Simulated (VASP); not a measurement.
These are PBE GGA, VASP's PBE PAW potentials (set 64) (plane waves; VASP) values and carry that method's errors.

VASP ran on this input.

**POSCAR**
```
SrTe
1.0
  0.0000000000   3.3620554552   3.3620554552
  3.3620554552   0.0000000000   3.3620554552
  3.3620554552   3.3620554552   0.0000000000
Sr Te
1 1
Cart
  0.0000000000   0.0000000000   0.0000000000
  3.3620554552   3.3620554552   3.3620554552
```

KPOINTS:
```
Automatic mesh
0
Gamma
6 6 6
0 0 0
```

**INCAR**
```
! general
SYSTEM =SrTe
PREC   =Accurate
ENCUT  =480   ! plane-wave cut-off (eV)
LREAL  =.False.
LASPH  =.True.   ! aspherical one-centre terms

! electronic loop
EDIFF  =1E-6   ! SCF stop (eV)
NELM   =100   ! most electronic steps
ALGO   =Normal   ! blocked Davidson
LMAXMIX=4   ! l cut-off of mixed one-centre charges

! smearing
ISMEAR =0   ! Gaussian
SIGMA  =0.05   ! width (eV)

! functional
GGA    =PE   ! PBE

! ions
IBRION =2
NSW    =60   ! most ionic steps
ISIF   =3
EDIFFG =-0.01   ! ionic stop

! output
LWAVE  =.False.
LCHARG =.False.
```

POTCAR, in this order: Sr_sv Te (PBE.64 set). Program: vasp_std.

What VASP printed:

**OSZICAR**
```
       N       E                     dE             d eps       ncg     rms          rms(c)
DAV:   1     0.722425298310E+02    0.72243E+02   -0.68643E+03   384   0.109E+03
DAV:   2    -0.381646786604E+01   -0.76059E+02   -0.71770E+02   464   0.202E+02
DAV:   3    -0.811977986585E+01   -0.43033E+01   -0.42815E+01   520   0.445E+01
DAV:   4    -0.836135060363E+01   -0.24157E+00   -0.24139E+00   580   0.101E+01
DAV:   5    -0.836474061002E+01   -0.33900E-02   -0.33898E-02   528   0.127E+00    0.144E+01
DAV:   6    -0.826259949742E+01    0.10214E+00   -0.20873E-01   464   0.265E+00    0.871E+00
DAV:   7    -0.826797148411E+01   -0.53720E-02   -0.23194E-01   532   0.319E+00    0.971E-01
DAV:   8    -0.826732918019E+01    0.64230E-03   -0.27550E-02   476   0.833E-01    0.278E-01
DAV:   9    -0.826759488279E+01   -0.26570E-03   -0.95172E-04   500   0.245E-01    0.891E-02
DAV:  10    -0.826781148451E+01   -0.21660E-03   -0.17467E-04   460   0.931E-02    0.188E-02
DAV:  11    -0.826783804243E+01   -0.26558E-04   -0.28477E-05   460   0.360E-02    0.236E-02
DAV:  12    -0.826783891175E+01   -0.86932E-06   -0.23793E-06   532   0.897E-03
   1 F= -.82678389E+01 E0= -.82678389E+01  d E =-.826784E+01
```

### OUTCAR
```
------------------------ aborting loop because EDIFF is reached ----------------------------------------
  FORCE on cell =-STRESS in cart. coord.  units (eV):
  Direction    XX          YY          ZZ          XY          YZ          ZX
  --------------------------------------------------------------------------------------
  Total        0.0029722      0.0029722      0.0029722     -0.0000000      0.0000000     -0.0000000
  in kB        0.0626530      0.0626530      0.0626530     -0.0000000      0.0000000     -0.0000000
  external PRESSURE =       0.0626530 kB  Pullay stress =       0.0000000 kB
  volume of cell :       76.01
      direct lattice vectors                 reciprocal lattice vectors
     0.000000000  3.362055455  3.362055455    -0.148718546  0.148718546  0.148718546
     3.362055455  0.000000000  3.362055455     0.148718546 -0.148718546  0.148718546
     3.362055455  3.362055455  0.000000000     0.148718546  0.148718546 -0.148718546
 POSITION                                       TOTAL-FORCE (eV/Angst)
 -----------------------------------------------------------------------------------
      0.00000      0.00000      0.00000         0.000000      0.000000     -0.000000
      3.36206      3.36206      3.36206        -0.000000     -0.000000      0.000000
 -----------------------------------------------------------------------------------
    total drift:                                0.000000      0.000000      0.000000
  FREE ENERGIE OF THE ION-ELECTRON SYSTEM (eV)
  ---------------------------------------------------
  free  energy   TOTEN  =        -8.2678389118 eV

  energy  without entropy=       -8.2678389118  energy(sigma->0) =       -8.26783891

 reached required accuracy - stopping structural energy minimisation
```
(Selected blocks of OUTCAR.)

OUTCAR:
```
 val. band max:        2.6517881958   @ k =   0.0000   0.0000   0.0000

 cond. band min:       4.4176468928   @ k =   0.5000   0.5000   0.0000


 Fermi energy:         2.9229168990

 k-point     1 :       0.0000    0.0000    0.0000
  band No.  band energies     occupation
      1     -32.1036      2.00000
      2     -14.0874      2.00000
      3     -14.0874      2.00000
      4     -14.0874      2.00000
      5      -7.2405      2.00000
      6       2.6518      2.00000
      7       2.6518      2.00000
      8       2.6518      2.00000
      9       5.3802      0.00000
     10       5.9467      0.00000
     11       5.9467      0.00000
     12       5.9467      0.00000

 k-point     2 :       0.1667    0.0000    0.0000
  band No.  band energies     occupation
      1     -32.1027      2.00000
      2     -14.1157      2.00000
      3     -14.0887      2.00000
      4     -14.0887      2.00000
      5      -7.1047      2.00000
      6       1.6481      2.00000
      7       2.3081      2.00000
      8       2.3081      2.00000
      9       5.7834      0.00000
     10       6.2894      0.00000
     11       6.2894      0.00000
     12       6.7748      0.00000

 k-point     3 :       0.3333    0.0000    0.0000
  band No.  band energies     occupation
      1     -32.1008      2.00000
      2     -14.1708      2.00000
      3     -14.0914      2.00000
      4     -14.0914      2.00000
      5      -6.8126      2.00000
      6       0.4045      2.00000
      7       1.8012      2.00000
      8       1.8012      2.00000
      9       6.0524      0.00000
     10       7.1356      0.00000
     11       7.1356      0.00000
     12       8.2008      0.00000

 k-point     4 :       0.5000    0.0000    0.0000
  band No.  band energies     occupation
      1     -32.0999      2.00000
      2     -14.1976      2.00000
      3     -14.0927      2.00000
      4     -14.0927      2.00000
      5      -6.6533      2.00000
      6      -0.0914      2.00000
...
```

Unless said otherwise, spin-orbit coupling is left out, though it shifts the bands of the heavy elements here.

The compound is SrTe in the rock salt structure. It was relaxed first. The start is the result of an earlier pass.
